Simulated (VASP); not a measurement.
VASP runs on CsPbI$_{3}$ (space group Pm-3m) share one base input (PBE GGA, plane waves, VASP's PBE PAW potentials (set 64)) and change the settings named in each case.

**INCAR**
```
ALGO = Normal
EDIFF = 1E-6
ENCUT = 300
GGA = PE
ISIF = 2
ISMEAR = 0
LASPH = .TRUE.
LCHARG = .FALSE.
LMAXMIX = 4
LREAL = .FALSE.
LWAVE = .FALSE.
NELM = 100
PREC = Accurate
SIGMA = 0.02
SYSTEM = CsPbI3
```

### KPOINTS
```
Automatic mesh
0
Gamma
4 4 4
0.5 0.5 0.5
```

File POSCAR:
```
CsPbI3
6.3793070
  1.0000000000   0.0000000000   0.0000000000
  0.0000000000   1.0000000000   0.0000000000
  0.0000000000   0.0000000000   1.0000000000
Cs Pb I
1 1 3
Cartesian
  0.5000000000   0.5000000000   0.5000000000
  0.0000000000   0.0000000000   0.0000000000
  0.0000000000   0.0000000000   0.5000000000
  0.5000000000   0.0000000000   0.0000000000
  0.0000000000   0.5000000000   0.0000000000
```

POTCAR, in this order: Cs_sv Pb_d I (PBE.64 set). Program: vasp_std.

```json
[
 {"change": "base run", "E(σ→0) (eV/atom)": "-2.8195", "pressure (GPa)": "-0.07", "−TS (eV)": "0.0000"},
 {"change": "EDIFF = 1E-09, ENCUT = 420, KPOINTS 6×6×6 Γ-centred mesh shifted by (0.5, 0.5, 0.5)", "E(σ→0) (eV/atom)": "-2.8136", "pressure (GPa)": "0.09", "−TS (eV)": "0.0000"},
 {"change": "ENCUT = 180, GGA removed, KPOINTS 3×3×3 Γ-centred mesh shifted by (0.5, 0.5, 0.5), POTCAR Cs_sv Pb_d I (LDA.64 set)", "E(σ→0) (eV/atom)": "-3.0136", "pressure (GPa)": "-10.28", "−TS (eV)": "0.0000"},
 {"change": "ENCUT = 150, GGA removed, ISMEAR = 1, SIGMA = 0.5, KPOINTS 2×2×2 Γ-centred mesh shifted by (0.5, 0.5, 0.5), POTCAR Cs_sv Pb_d I (LDA.64 set)", "E(σ→0) (eV/atom)": "-1.9668", "pressure (GPa)": "-43.83", "−TS (eV)": "0.1225"},
 {"change": "ENCUT = 240, KPOINTS 2×2×2 Γ-centred mesh shifted by (0.5, 0.5, 0.5)", "E(σ→0) (eV/atom)": "-2.9210", "pressure (GPa)": "-0.70", "−TS (eV)": "0.0000"},
 {"change": "ENCUT = 210, GGA removed, KPOINTS 8×8×8 Γ-centred mesh shifted by (0.5, 0.5, 0.5), POTCAR Cs_sv Pb_d I (LDA.64 set)", "E(σ→0) (eV/atom)": "-3.1687", "pressure (GPa)": "-3.27", "−TS (eV)": "0.0000"},
 {"change": "AEXX = 0.2, AGGAC = 0.81, AGGAX = 0.72, ALDAC = 0.19, GGA = B3, HFRCUT = -1, ISYM = 3, LHFCALC = .TRUE., PRECFOCK = Fast, KPOINTS 3×3×3 Γ-centred mesh shifted by (0.5, 0.5, 0.5)", "E(σ→0) (eV/atom)": "-3.1896", "pressure (GPa)": "0.97", "−TS (eV)": "0.0000"},
 {"change": "AEXX = 0.25, HFSCREEN = 0.2, ISYM = 3, LHFCALC = .TRUE., PRECFOCK = Fast, KPOINTS 3×3×3 Γ-centred mesh shifted by (0.5, 0.5, 0.5)", "E(σ→0) (eV/atom)": "-3.3256", "pressure (GPa)": "-0.05", "−TS (eV)": "0.0000"}
]
```
 Energies of different potentials or functionals have different zeros.  Unless said otherwise, spin-orbit coupling is left out, though it shifts the bands of the heavy elements here. At 300 eV the pressure can carry a Pulay error. At 180 and 150 eV the cutoff is far too low: the large negative pressures there come mostly from it, not from LDA, and the energies aren't converged either. The row at 150 eV also has Methfessel–Paxton smearing of 0.5 eV, which is unfit for a semiconductor: its −TS is an artefact of that smearing, not a physical entropy term. The 210 eV cutoff is also too low, so the pressure there isn't LDA's alone. The row at 240 eV has both a lower cutoff and a coarser mesh than the base run, and its shifts in energy and pressure are numerical errors, not physics.

Left out are runs that ran out of time, are held back, or changed the cell or the kind of run, fixed moments of cells without a moment, rows past the twelfth, gaps on odd meshes, pressures of charged cells and columns that move by less than the noise.

The structure comes from a computed database's CsPbI3 entry; how it stands against other phases isn't given here. The cell was not relaxed at this level, its lattice was scaled by up to 2.5 %.
